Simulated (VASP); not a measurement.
Consider the following.

```
CELL_PARAMETERS angstrom
      0.00000     2.73061     2.73061
      2.73061     0.00000     2.73061
      2.73061     2.73061     0.00000
ATOMIC_POSITIONS crystal
  Ce 0.00000 0.00000 0.00000
  O  0.25000 0.25000 0.25000
  O  0.75000 0.75000 0.75000
```

Computed with PBE GGA, VASP's PBE PAW potentials (set 64) (plane waves; VASP). Numerical set-up: 600 eV cut-off, 10×10×10 Γ-centred mesh, Gaussian smearing of 0.050 eV, potentials Ce O.

Each row applies one change to this cell, which was relaxed at other settings and keeps the small stress of the first row; at a fixed cut-off the stress holds a Pulay part, so it need not integrate to ΔE exactly. Stress is in GPa, positive when the cell is compressed; gaps are those on the k-mesh, and 0.00 means metallic.

```json
[
 {"change": "none", "ΔE (meV/atom)": "0.0", "σxx": "0.17", "σyy": "0.17", "σzz": "0.17", "largest shear component, with its sign (GPa)": "0.00", "largest force (eV/Å)": "0.000", "gap (eV)": "1.89"},
 {"change": "isotropic strain of +0.5 %", "ΔE (meV/atom)": "1.0", "σxx": "-2.36", "σyy": "-2.36", "σzz": "-2.36", "largest shear component, with its sign (GPa)": "0.00", "largest force (eV/Å)": "0.000", "gap (eV)": "1.85"},
 {"change": "isotropic strain of -0.5 %", "ΔE (meV/atom)": "2.4", "σxx": "2.89", "σyy": "2.89", "σzz": "2.89", "largest shear component, with its sign (GPa)": "0.00", "largest force (eV/Å)": "0.000", "gap (eV)": "1.93"},
 {"change": "isotropic strain of +1.0 %", "ΔE (meV/atom)": "5.1", "σxx": "-4.71", "σyy": "-4.71", "σzz": "-4.71", "largest shear component, with its sign (GPa)": "0.00", "largest force (eV/Å)": "0.000", "gap (eV)": "1.80"},
 {"change": "isotropic strain of -1.0 %", "ΔE (meV/atom)": "8.2", "σxx": "5.81", "σyy": "5.81", "σzz": "5.81", "largest shear component, with its sign (GPa)": "0.00", "largest force (eV/Å)": "0.000", "gap (eV)": "1.98"},
 {"change": "isotropic strain of +1.5 %", "ΔE (meV/atom)": "12.3", "σxx": "-6.90", "σyy": "-6.90", "σzz": "-6.90", "largest shear component, with its sign (GPa)": "0.00", "largest force (eV/Å)": "0.000", "gap (eV)": "1.76"},
 {"change": "isotropic strain of -1.5 %", "ΔE (meV/atom)": "17.8", "σxx": "8.95", "σyy": "8.95", "σzz": "8.95", "largest shear component, with its sign (GPa)": "0.00", "largest force (eV/Å)": "0.000", "gap (eV)": "2.02"},
 {"change": "isotropic strain of +2.0 %", "ΔE (meV/atom)": "22.3", "σxx": "-8.94", "σyy": "-8.94", "σzz": "-8.94", "largest shear component, with its sign (GPa)": "0.00", "largest force (eV/Å)": "0.000", "gap (eV)": "1.72"},
 {"change": "isotropic strain of -2.0 %", "ΔE (meV/atom)": "___", "σxx": "___", "σyy": "___", "σzz": "___", "largest shear component, with its sign (GPa)": "___", "largest force (eV/Å)": "___", "gap (eV)": "___"},
 {"change": "isotropic strain of +2.5 %", "ΔE (meV/atom)": "35.1", "σxx": "-10.81", "σyy": "-10.81", "σzz": "-10.81", "largest shear component, with its sign (GPa)": "0.00", "largest force (eV/Å)": "0.000", "gap (eV)": "1.68"},
 {"change": "isotropic strain of -2.5 %", "ΔE (meV/atom)": "48.8", "σxx": "15.90", "σyy": "15.90", "σzz": "15.90", "largest shear component, with its sign (GPa)": "0.00", "largest force (eV/Å)": "0.000", "gap (eV)": "2.11"},
 {"change": "isotropic strain of +3.0 %", "ΔE (meV/atom)": "___", "σxx": "___", "σyy": "___", "σzz": "___", "largest shear component, with its sign (GPa)": "___", "largest force (eV/Å)": "___", "gap (eV)": "___"},
 {"change": "isotropic strain of -3.0 %", "ΔE (meV/atom)": "70.7", "σxx": "19.76", "σyy": "19.76", "σzz": "19.76", "largest shear component, with its sign (GPa)": "0.00", "largest force (eV/Å)": "0.000", "gap (eV)": "2.15"}
]
```

Problem. What belongs in the gaps?

Solution. 
- isotropic strain of +3.0 %, ΔE (meV/atom): 50.3
- isotropic strain of +3.0 %, σxx: -12.53
- isotropic strain of +3.0 %, σyy: -12.53
- isotropic strain of +3.0 %, σzz: -12.53
- isotropic strain of +3.0 %, largest shear component, with its sign (GPa): 0.00
- isotropic strain of +3.0 %, largest force (eV/Å): 0.000
- isotropic strain of +3.0 %, gap (eV): 1.64
- isotropic strain of -2.0 %, ΔE (meV/atom): 31.3
- isotropic strain of -2.0 %, σxx: 12.31
- isotropic strain of -2.0 %, σyy: 12.31
- isotropic strain of -2.0 %, σzz: 12.31
- isotropic strain of -2.0 %, largest shear component, with its sign (GPa): 0.00
- isotropic strain of -2.0 %, largest force (eV/Å): 0.000
- isotropic strain of -2.0 %, gap (eV): 2.07

Failed runs are left out, and for metals the shear rows, which the mesh's noise covers.

The compound is CeO2 in the fluorite structure. The run is not spin-polarised, so no magnetic state was tried.
